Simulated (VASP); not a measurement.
# ZnSn with AM05: from relaxation to properties

What structure does ZnSn take at this level, and what are its properties? The steps: relaxing cell and atoms (AM05), second relaxation, density, ELF and potential (AM05), bands along the symmetry lines (AM05), total and projected DOS (AM05), field gradients at the nuclei (AM05), volume scan with AM05, fit for AM05, band structure (AM05 + SOC) and core-level energies (AM05). The cell is invented: it takes the structure of a Materials Project entry for MgZn (space group 187 there), with some of its atoms replaced by other elements, volume scaled by an estimate. It may not be a known or stable phase.

Program: VASP 6.6.1. Level of theory: AM05; plane waves and PAW (Sn_d, Zn), in the first sound run; inputs show where later runs differ. Results are calculated unless marked as measured.

Report form: the programs' logs are mostly left out.

### 1. The starting structure

Before any relaxation, the start is as follows. The structure is hexagonal, space group P-6m2 (No. 187). The conventional cell has a = 3.114 Å, b = 3.114 Å, c = 4.619 Å, α = 90.00°, β = 90.00°, γ = 120.00°. Nearest to Sn lie 6 Zn at 2.93 Å and 6 Sn at 3.11 Å. Nearest to Zn lie 6 Sn at 2.93 Å and 6 Zn at 3.11 Å. It derives from MgZn. It takes the structure of a Materials Project entry for MgZn (space group 187 there), with some of its atoms replaced by other elements, volume scaled by an estimate. Farther neighbours are not listed.

As a file:

```cif
data_structure
_symmetry_space_group_name_H-M 'P-6m2'
_symmetry_Int_Tables_number 187
_cell_length_a 3.1136
_cell_length_b 3.1136
_cell_length_c 4.6192
_cell_angle_alpha 90.000
_cell_angle_beta 90.000
_cell_angle_gamma 120.000
_cell_volume 38.78
loop_
_atom_site_label
_atom_site_type_symbol
_atom_site_symmetry_multiplicity
_atom_site_Wyckoff_symbol
_atom_site_fract_x
_atom_site_fract_y
_atom_site_fract_z
_atom_site_occupancy
Sn1 Sn 1 b 0.00000 0.00000 0.50000 1
Zn1 Zn 1 e 0.66667 0.33333 0.00000 1
```

### 2. Relaxing cell and atoms (AM05)

The start need not lie at this functional's minimum. ISIF = 3 frees volume, shape and positions, and EDIFFG sets the threshold on forces and stress at which the search stops. AM05 is built from the electron gas and the surface model, and does well on lattice constants.

INCAR reads:

```
SYSTEM = ZnSn
PREC = Accurate
ENCUT = 400
EDIFF = 1E-06
NELM = 100
ISMEAR = 0
SIGMA = 0.05
LREAL = .FALSE.
ALGO = Normal
GGA = AM
LORBIT = 11
LWAVE = .FALSE.
LCHARG = .FALSE.
IBRION = 2
NSW = 60
ISIF = 3
EDIFFG = -0.01
```

POSCAR reads:

```
ZnSn
1.0
    3.1135810000      0.0000000000      0.0000000000
   -1.5567900000      2.6964400000      0.0000000000
    0.0000000000      0.0000000000      4.6191530000
Sn Zn
1 1
Direct
    0.0000000000      0.0000000000      0.5000000000
    0.6666666700      0.3333333300      0.0000000000
```

KPOINTS reads:

```
Automatic mesh
0
Gamma
7 7 4
0 0 0
```

The projector-augmented-wave data sets are Sn_d and Zn (PBE family, release 64).

On the command line:

```
> mpirun -np 1 vasp_std
```

Run time: 51 s. Hardware: 1 MPI rank of AMD EPYC 7R43, shared host; peak memory 0.1 GiB.

The k-mesh is coarse for a metal. The PAW data sets were made with PBE, which is usual practice but a small mismatch for other functionals. After so large a change of volume the plane waves of the start cell no longer fit, so the final stress carries a basis-set error. The run keeps the 12 symmetry operations of its start, so it cannot find a distortion of lower symmetry.

Step by step:

```
step  energy less that of the first step (eV)  largest force (eV/Å)  pressure (GPa)  volume (Å³)
   1                                   0.0000                0.0000            5.97        38.78
   2                                  -0.0485                0.0000           -1.54        42.98
   3                                  -0.0537                0.0000            0.04        41.88
   4                                  -0.0537                0.0000           -0.06        41.94
   5                                  -0.0538                0.0000            0.00        41.90
```

```
conventional cell, symmetrised  before  after  change
                         a (Å)   3.114  3.194  +2.6 %
                         b (Å)   3.114  3.194  +2.6 %
                         c (Å)   4.619  4.743  +2.7 %
              volume (Å³/atom)   19.39  20.95  +8.0 %
```

Final coordinates:

```
Sn Zn
1.0
     3.19376    0.00000    0.00000
    -1.59688    2.76588    0.00000
     0.00000    0.00000    4.74349
Sn Zn
1 1
Direct
  0.00000 0.00000 0.50000
  0.66667 0.33333 0.00000
```

This step gave:

- electrons: 26
- bands: 17
- irreducible k-points: 24
- symmetry operations: 12
- free energy (TOTEN): -5.024 eV
- energy at zero smearing: -5.023 eV
- Fermi energy: 6.307 eV
- pressure: 0.001648 GPa
- metallic, judged on the points sampled: yes
- SCF cycles over all ionic steps: 41

It ends with forces that vanish by symmetry and a pressure of 0.00 GPa.

### 3. Second relaxation

The basis stayed that of the start cell while the cell moved. A rerun from the cell reached resets it; the error of the finite cutoff stays.

INCAR is that of step 2.

POSCAR reads:

```
ZnSn
1.0
    3.1937649061      0.0000000149      0.0000000000
   -1.5968819273      2.7658812735      0.0000000000
    0.0000000000      0.0000000000      4.7434896894
Sn Zn
1 1
Direct
    0.0000000000      0.0000000000      0.5000000000
    0.6666666700      0.3333333300      0.0000000000
```

KPOINTS is that of step 2.

On the command line:

```
> mpirun -np 1 vasp_std
```

Elapsed: 21 s, on 1 MPI rank; peak memory 0.12 GiB.

Little changed from the start: no atom moved by 0.005 Å and no cell edge by 0.1 %.

This step gave:

| Property | Result |
| --- | --- |
| free energy (TOTEN) | -5.031 eV |
| energy at zero smearing | -5.030 eV |
| Fermi energy | 6.280 eV |
| pressure | -0.01985 GPa |
| SCF cycles over all ionic steps | 17 |

It ends with forces that vanish by symmetry and a pressure of -0.02 GPa.

### 4. Density, ELF and potential (AM05)

The relaxed cell gets a fresh self-consistent run, on a basis set for its own volume, to fix the density and to check the remaining stress.

Edit INCAR of step 3 so:

```diff
@@ -12,6 +12,5 @@
 LWAVE = .FALSE.
-LCHARG = .FALSE.
-IBRION = 2
-NSW = 60
-ISIF = 3
-EDIFFG = -0.01
+LCHARG = .TRUE.
+ISIF = 2
+LELF = .TRUE.
+LVHAR = .TRUE.
```

POSCAR reads:

```
ZnSn
1.0
    3.1962830071      0.0000000154      0.0000000000
   -1.5981409770      2.7680620121      0.0000000000
    0.0000000000      0.0000000000      4.7471165573
Sn Zn
1 1
Direct
    0.0000000000      0.0000000000      0.5000000000
    0.6666666700      0.3333333300      0.0000000000
```

KPOINTS is that of step 3.

On the command line:

```
> mpirun -np 1 vasp_std
```

Elapsed: 17 s, on 1 MPI rank; peak memory 0.11 GiB.

This step gave:

| Property | Result |
| --- | --- |
| SCF cycles | 11 |
| pressure | -0.04103 GPa |

Valence electrons inside each PAW sphere by angular momentum. Sphere charges, by row:

```
atom  s (e)  p (e)  d (e)  tot (e)
 Sn1  1.259  0.972  10.01    12.24
 Zn2  0.646  0.291  9.732    10.67
```

Valence density in the ac plane at fractional y = 0.000, with atoms of Sn within 0.2 Å of it. It is the smooth field of the valence electrons, not physical close to the nuclei.

Ten steps, logarithmic in the rise over the least value, from '_' (0 e/Å³) to '@' (12 e/Å³):
```
__________....::::::....________
__________......::......________
____________..........__________
________________________________
......______________________....
::........______________........
----::::....__________....::::--
++++==--::....______....::--==++
####**==--::..______..::--==**##
%%%%##**==::....__....::==**##%%
@@@@%%##==::..........::==##%%@@
@@@@%%##++--::......::--++##%%@@
@@@@%%##==::..........::==##%%@@
%%%%##**==::....__....::==**##%%
####**==--::..______..::--==**##
++++==--::....______....::--==++
----::::....__________....::::--
::........______________........
......______________________....
________________________________
____________..........__________
__________......::......________
__________....::::::....________
__________..::::::::....________
```
Columns run along a (3.2 Å), rows up along c (4.7 Å). Atoms in or near the plane, at fractional coordinates: Sn at (0.00, 0.50).

Electrostatic potential energy in the ac plane at fractional y = 0.000, with atoms of Sn within 0.2 Å of it. With pseudopotentials it is smooth inside the atoms' cores, unlike the true potential.

Ten even steps from '_' (-94 eV) to '@' (3 eV):
```
@@@@@@@@@@@@@@@@%%@@@@@@@@@@@@@@
@@@@@@@@@@@@@@@@@@@@@@@@@@@@@@@@
@@@@@@@@@@@@@@@@@@@@@@@@@@@@@@@@
@@@@@@@@@@@@@@@@@@@@@@@@@@@@@@@@
@@@@@@@@@@@@@@@@@@@@@@@@@@@@@@@@
@@@@@@@@@@@@@@@@@@@@@@@@@@@@@@@@
##%%%%@@@@@@@@@@@@@@@@@@@@@@%%%%
++++**##@@@@@@@@@@@@@@@@@@##**++
::::==++##@@@@@@@@@@@@@@##++==::
____..==**%%@@@@@@@@@@%%**==..__
______::++%%@@@@@@@@@@%%++::____
______::++##@@@@@@@@@@##++::____
______::++%%@@@@@@@@@@%%++::____
____..==**%%@@@@@@@@@@%%**==..__
::::==++##@@@@@@@@@@@@@@##++==::
++++**##@@@@@@@@@@@@@@@@@@##**++
##%%%%@@@@@@@@@@@@@@@@@@@@@@%%%%
@@@@@@@@@@@@@@@@@@@@@@@@@@@@@@@@
@@@@@@@@@@@@@@@@@@@@@@@@@@@@@@@@
@@@@@@@@@@@@@@@@@@@@@@@@@@@@@@@@
@@@@@@@@@@@@@@@@@@@@@@@@@@@@@@@@
@@@@@@@@@@@@@@@@@@@@@@@@@@@@@@@@
@@@@@@@@@@@@@@@@%%@@@@@@@@@@@@@@
@@@@@@@@@@@@@@%%%%%%@@@@@@@@@@@@
```
Columns run along a (3.2 Å; values clipped at the 3rd and 97th percentile), rows up along c (4.7 Å). Atoms in or near the plane, at fractional coordinates: Sn at (0.00, 0.50).

ELF in the ac plane at fractional y = 0.000, with atoms of Sn within 0.2 Å of it. It is the smooth field of the valence electrons, not physical close to the nuclei.

Values, 20 rows by 16 columns, each cell a mean:
```
0.24 0.24 0.25 0.25 0.22 0.20 0.22 0.23 0.23 0.23 0.22 0.20 0.22 0.25 0.25 0.24
0.27 0.27 0.27 0.27 0.24 0.21 0.21 0.22 0.22 0.22 0.21 0.21 0.24 0.27 0.27 0.27
0.32 0.32 0.30 0.29 0.27 0.24 0.22 0.21 0.21 0.21 0.22 0.24 0.27 0.29 0.30 0.32
0.37 0.37 0.36 0.34 0.31 0.28 0.26 0.24 0.24 0.24 0.26 0.28 0.31 0.34 0.36 0.37
0.37 0.37 0.36 0.35 0.35 0.32 0.29 0.26 0.26 0.26 0.29 0.32 0.35 0.35 0.36 0.37
0.44 0.44 0.42 0.38 0.35 0.34 0.32 0.28 0.26 0.28 0.32 0.34 0.35 0.38 0.42 0.44
0.35 0.37 0.42 0.44 0.39 0.34 0.33 0.30 0.28 0.30 0.33 0.34 0.39 0.44 0.42 0.37
0.16 0.19 0.28 0.39 0.44 0.37 0.33 0.32 0.30 0.32 0.33 0.37 0.44 0.39 0.28 0.19
0.15 0.11 0.14 0.29 0.43 0.41 0.33 0.33 0.32 0.33 0.33 0.41 0.43 0.29 0.14 0.11
0.48 0.18 0.09 0.24 0.41 0.43 0.34 0.33 0.33 0.33 0.34 0.43 0.41 0.24 0.09 0.18
0.16 0.11 0.13 0.28 0.43 0.41 0.33 0.33 0.33 0.33 0.33 0.41 0.43 0.28 0.13 0.11
0.14 0.16 0.25 0.38 0.44 0.38 0.33 0.33 0.31 0.33 0.33 0.38 0.44 0.38 0.25 0.16
0.32 0.35 0.40 0.44 0.40 0.34 0.33 0.31 0.28 0.31 0.33 0.34 0.40 0.44 0.40 0.35
0.43 0.43 0.42 0.39 0.35 0.34 0.32 0.28 0.26 0.28 0.32 0.34 0.35 0.39 0.42 0.43
0.38 0.38 0.37 0.36 0.35 0.33 0.29 0.27 0.26 0.27 0.29 0.33 0.35 0.36 0.37 0.38
0.37 0.37 0.36 0.35 0.32 0.29 0.27 0.25 0.24 0.25 0.27 0.29 0.32 0.35 0.36 0.37
0.33 0.33 0.31 0.30 0.28 0.25 0.23 0.22 0.21 0.22 0.23 0.25 0.28 0.30 0.31 0.33
0.28 0.27 0.27 0.27 0.25 0.22 0.21 0.21 0.22 0.21 0.21 0.22 0.24 0.27 0.27 0.27
0.25 0.24 0.25 0.25 0.22 0.20 0.22 0.23 0.23 0.23 0.21 0.20 0.22 0.25 0.25 0.24
0.23 0.23 0.24 0.24 0.21 0.20 0.22 0.23 0.23 0.23 0.22 0.20 0.21 0.24 0.24 0.23
```
Columns run along a (3.2 Å), rows up along c (4.7 Å). Atoms in or near the plane, at fractional coordinates: Sn at (0.00, 0.50).

In this run the pressure is -0.04 GPa, small enough to go on; single stress components reach 0.05 GPa.

### 5. Bands along the symmetry lines (AM05)

The mesh alone shows little of the dispersion and can miss band extrema, so KPOINTS_OPT adds a path through the symmetry points after the self-consistent cycle.

Edit INCAR of step 4 so:

```diff
@@ -12,5 +12,2 @@
 LWAVE = .FALSE.
-LCHARG = .TRUE.
-ISIF = 2
-LELF = .TRUE.
-LVHAR = .TRUE.
+LCHARG = .FALSE.
```

POSCAR is that of step 4.

KPOINTS is that of step 4.

KPOINTS_OPT reads:

```
Line mode
16
Line-mode
Reciprocal
  0.00000000   0.00000000   0.00000000 GAMMA
  0.50000000   0.00000000   0.00000000 M

  0.50000000   0.00000000   0.00000000 M
  0.33333333   0.33333333   0.00000000 K

  0.33333333   0.33333333   0.00000000 K
  0.00000000   0.00000000   0.00000000 GAMMA

  0.00000000   0.00000000   0.00000000 GAMMA
  0.00000000   0.00000000   0.50000000 A

  0.00000000   0.00000000   0.50000000 A
  0.50000000   0.00000000   0.50000000 L

  0.50000000   0.00000000   0.50000000 L
  0.33333333   0.33333333   0.50000000 H

  0.33333333   0.33333333   0.50000000 H
  0.00000000   0.00000000   0.50000000 A

  0.50000000   0.00000000   0.50000000 L
  0.50000000   0.00000000   0.00000000 M

  0.33333333   0.33333333   0.00000000 K
  0.33333333   0.33333333   0.50000000 H
```

On the command line:

```
> mpirun -np 1 vasp_std
```

The job ended after 78 s (1 MPI rank; peak memory 0.12 GiB).

Spin-orbit coupling is off here; it can split and shift levels that hold much weight on Sn by tenths of an eV or more.

Electronic bands along the path, in eV, zero at the Fermi level; # counts the bands kept in this run:

```
          point     #5     #6     #7     #8     #9    #10
              Γ  -7.02  -7.02  -3.65  -2.85   7.63   7.63
0.47 of the way  -7.04  -7.01  -2.31  -1.98   1.34   4.94
              M  -6.85  -6.28  -4.97   0.90   1.68   1.82
0.47 of the way  -6.97  -5.95  -4.63   0.19   1.30   2.16
              K  -7.09  -5.21  -3.64  -2.93   2.33   3.24
0.47 of the way  -7.07  -6.89  -1.40  -1.34   0.33   1.46
              Γ  -7.02  -7.02  -3.65  -2.85   7.63   7.63
0.47 of the way  -7.02  -7.02  -6.06   0.41   7.87   7.87
              A  -7.13  -7.02  -7.02   5.15   5.70   8.25
0.47 of the way  -7.01  -7.00  -6.47   2.12   4.33   5.92
              L  -6.85  -5.43  -4.22  -2.91  -1.74   4.30
0.47 of the way  -6.93  -5.10  -3.85  -2.51  -1.42   1.27
              H  -7.07  -4.30  -2.89  -1.91  -1.32  -0.92
0.47 of the way  -7.01  -6.89  -5.61   0.98   2.43   3.41
              A  -7.13  -7.02  -7.02   5.15   5.70   8.25
      jump to L  -6.85  -5.43  -4.22  -2.91  -1.74   4.30
0.47 of the way  -6.85  -5.82  -4.69  -1.72  -0.54   3.73
              M  -6.85  -6.28  -4.97   0.90   1.68   1.82
      jump to K  -7.09  -5.21  -3.64  -2.93   2.33   3.24
0.47 of the way  -7.08  -4.87  -3.40  -2.57   0.15   0.64
              H  -7.07  -4.30  -2.89  -1.91  -1.32  -0.92
```

Of the projections kept (Sn, Zn), the largest for each band there, as a share of the weight inside these atoms' spheres; weight between the spheres isn't counted:

```
point       #5       #6       #7       #8       #9      #10
    Γ  Zn 1.00  Zn 1.00  Sn 0.70  Zn 0.65  Sn 0.85  Sn 0.85
    M  Zn 1.00  Sn 0.67  Sn 0.50  Sn 0.72  Zn 0.69  Zn 0.56
    K  Zn 1.00  Sn 0.80  Zn 0.51  Sn 0.80  Sn 0.87  Zn 0.66
    Γ  Zn 1.00  Zn 1.00  Sn 0.70  Zn 0.65  Sn 0.85  Sn 0.85
    A  Zn 1.00  Zn 1.00  Zn 1.00  Sn 0.62  Zn 0.57  Sn 0.98
    L  Zn 1.00  Sn 0.76  Sn 0.79  Zn 0.62  Zn 0.87  Sn 0.95
```

There is no gap at this level.

### 6. Total and projected DOS (AM05)

A density of states needs more k-points than a total energy, and tetrahedra (ISMEAR = -5) or a smearing that fits the mesh; LORBIT projects the states on the PAW spheres. The mesh is finer than in the run before.

Edit INCAR of step 5 so:

```diff
@@ -5,3 +5,3 @@
 NELM = 100
-ISMEAR = 0
+ISMEAR = -5
 SIGMA = 0.05
@@ -13 +13,2 @@
 LCHARG = .FALSE.
+NEDOS = 2001
```

POSCAR is that of step 5.

KPOINTS reads:

```
Automatic mesh
0
Gamma
10 10 6
0 0 0
```

On the command line:

```
> mpirun -np 1 vasp_std
```

Wall time 41 s (1 MPI rank); peak memory 0.13 GiB.

With tetrahedra the forces and stress of a metal are not exact derivatives of the energy.

This step gave:

| Item | Value |
| --- | --- |
| SCF cycles | 13 |
| irreducible k-points | 56 |
| free energy (TOTEN) | -4.959 eV |
| Fermi energy | 6.383 eV |
| pressure | 0.8538 GPa |
| DOS at the Fermi level, one point of the energy grid | 0.9437 states/eV/cell |

The density of states has structure finer than the step of the table below, so its rows give means over 0.5 eV, whole bins alone (the curve runs from -12.0 to 3.30 eV). Peaks (eV: height): total -7.39: 33.7, -7.32: 30.5, -7.19: 31.4; Zn d -7.39: 31.5, -7.32: 28.7, -7.19: 30.1.

States under -12.0 eV and over 3.3 eV are left out. Density of states against energy, zero at the Fermi level; means over each step; values in states/eV/cell:

```
energy (eV)    total     Zn d
      -11.5  0.00510   3.2e-5
      -11.0    0.175  0.00136
      -10.5    0.345  0.00418
      -10.0    0.376  0.00957
       -9.5    0.389   0.0217
       -9.0    0.423   0.0485
       -8.5    0.540    0.140
       -8.0     1.17    0.630
       -7.5     11.3     10.4
       -7.0     8.65     8.10
       -6.5    0.990    0.455
       -6.0    0.751    0.200
       -5.5    0.516   0.0837
       -5.0    0.370   0.0343
       -4.5    0.495   0.0308
       -4.0    0.856   0.0476
       -3.5    0.847   0.0424
       -3.0    0.687   0.0303
       -2.5    0.542   0.0217
       -2.0    0.803   0.0298
       -1.5    0.755   0.0253
       -1.0    0.823   0.0259
       -0.5    0.759   0.0231
        0.0    0.936   0.0277
        0.5    0.940   0.0272
        1.0    0.998   0.0284
        1.5    0.947   0.0270
        2.0    0.972   0.0265
        2.5    0.813   0.0221
        3.0    0.945   0.0261
```

The finer mesh and the other smearing move the Fermi level by +0.10 eV from the 7×7×4 run, one measure of the sampling error in the zero of the bands above.

### 7. Field gradients at the nuclei (AM05)

Field gradients probe how far the charge around each nucleus departs from cubic symmetry; LASPH keeps the non-spherical terms inside the spheres.

INCAR reads:

```
SYSTEM = ZnSn
PREC = Accurate
ENCUT = 400
EDIFF = 1E-07
NELM = 100
ISMEAR = 0
SIGMA = 0.05
LREAL = .FALSE.
ALGO = Normal
GGA = AM
LORBIT = 11
LWAVE = .FALSE.
LCHARG = .FALSE.
LEFG = .TRUE.
LASPH = .TRUE.
```

POSCAR is that of step 6.

KPOINTS reads:

```
Automatic mesh
0
Gamma
7 7 4
0 0 0
```

On the command line:

```
> mpirun -np 1 vasp_std
```

The job ended after 24 s (1 MPI rank; peak memory 0.12 GiB).

Numbers from this step:

```
irreducible k-points : 24
free energy (TOTEN)  : -5.031 eV
Fermi energy         : 6.280 eV
pressure             : -0.01451 GPa
```

Electric field gradients, by row:

```
atom  Vxx (V/Å²)  Vyy (V/Å²)  Vzz (V/Å²)  asymmetry
 Sn1       18.33       18.33      -36.66          0
 Zn2       7.276       7.264      -14.54      0.001
```

The largest gradient, -36.66 V/Å², sits on Sn1; the stable nuclei of Sn have no quadrupole moment in their ground state, so NMR and NQR don't see it.

### 8. Volume scan with AM05

An equation of state needs energies on both sides of the minimum, all on one mesh and cutoff.

INCAR reads:

```
SYSTEM = ZnSn
PREC = Accurate
ENCUT = 400
EDIFF = 1E-06
NELM = 100
ISMEAR = 0
SIGMA = 0.05
LREAL = .FALSE.
ALGO = Normal
GGA = AM
LORBIT = 11
LWAVE = .FALSE.
LCHARG = .FALSE.
ISIF = 2
```

POSCAR reads:

```
ZnSn
1.0
    3.1310344333      0.0000000151      0.0000000000
   -1.5655167008      2.7115550951      0.0000000000
    0.0000000000      0.0000000000      4.6502094360
Sn Zn
1 1
Direct
    0.0000000000      0.0000000000      0.5000000000
    0.6666666700      0.3333333300      0.0000000000
```

KPOINTS is that of step 7.

On the command line:

```
> mpirun -np 1 vasp_std
```

Run time: 15 s. Hardware: 1 MPI rank; peak memory 0.1 GiB.

The scan keeps the cell's shape and the fractional positions fixed.

This step gave:

| Property | Result |
| --- | --- |
| SCF cycles | 11 |
| free energy (TOTEN) | -4.994 eV |
| energy at zero smearing | -4.993 eV |
| Fermi energy | 6.998 eV |
| pressure | 4.359 GPa |

The pressure here is 4.36 GPa.

### 9. Volume scan with AM05 (run 2)

INCAR is that of step 8.

POSCAR reads:

```
ZnSn
1.0
    3.1530846980      0.0000000152      0.0000000000
   -1.5765418296      2.7306511827      0.0000000000
    0.0000000000      0.0000000000      4.6829584687
Sn Zn
1 1
Direct
    0.0000000000      0.0000000000      0.5000000000
    0.6666666700      0.3333333300      0.0000000000
```

KPOINTS is that of step 8.

On the command line:

```
> mpirun -np 1 vasp_std
```

It took 19 s on 1 MPI rank; peak memory 0.11 GiB.

Numbers from this step:

```
free energy (TOTEN)     : -5.014 eV
energy at zero smearing : -5.013 eV
Fermi energy            : 6.748 eV
pressure                : 2.715 GPa
```

The pressure falls from 4.36 to 2.71 GPa.

The run ends at a pressure of 2.71 GPa.

### 10. Volume scan with AM05 (run 3)

INCAR is that of step 9.

POSCAR reads:

```
ZnSn
1.0
    3.1748307969      0.0000000153      0.0000000000
   -1.5874148754      2.7494838549      0.0000000000
    0.0000000000      0.0000000000      4.7152557546
Sn Zn
1 1
Direct
    0.0000000000      0.0000000000      0.5000000000
    0.6666666700      0.3333333300      0.0000000000
```

KPOINTS is that of step 9.

On the command line:

```
> mpirun -np 1 vasp_std
```

The job ended after 19 s (1 MPI rank; peak memory 0.11 GiB).

The pressure falls from 2.71 to 1.26 GPa.

The run ends at a pressure of 1.26 GPa.

### 11. Volume scan with AM05 (run 4)

INCAR is that of step 10.

POSCAR reads:

```
ZnSn
1.0
    3.1962830071      0.0000000154      0.0000000000
   -1.5981409770      2.7680620121      0.0000000000
    0.0000000000      0.0000000000      4.7471165573
Sn Zn
1 1
Direct
    0.0000000000      0.0000000000      0.5000000000
    0.6666666700      0.3333333300      0.0000000000
```

KPOINTS is that of step 10.

On the command line:

```
> mpirun -np 1 vasp_std
```

The job ended after 19 s (1 MPI rank; peak memory 0.11 GiB).

The pressure falls from 1.26 to -0.04 GPa.

The run ends at a pressure of -0.04 GPa.

(Continued in part 2 of 2.)

[Lines on the potential files, build, host, timing and source positions are cut from VASP's logs without a mark.]

[Logs are printed without paths, hosts, clocks, repeated set-up lines and the standing remarks that a program may print on its own settings, such as how far it seeks lower states.]

[Hosts, paths, dates, database ids (printed as entryN), source tags and the programs' standing remarks are cut or masked in the printed files.]

[A measured line is paired with the nearest computed mode of its activity, which favours agreement.]

[In band tables of VASP the shares of atoms and orbitals are scaled to a sum of 1 inside the atoms' spheres.]
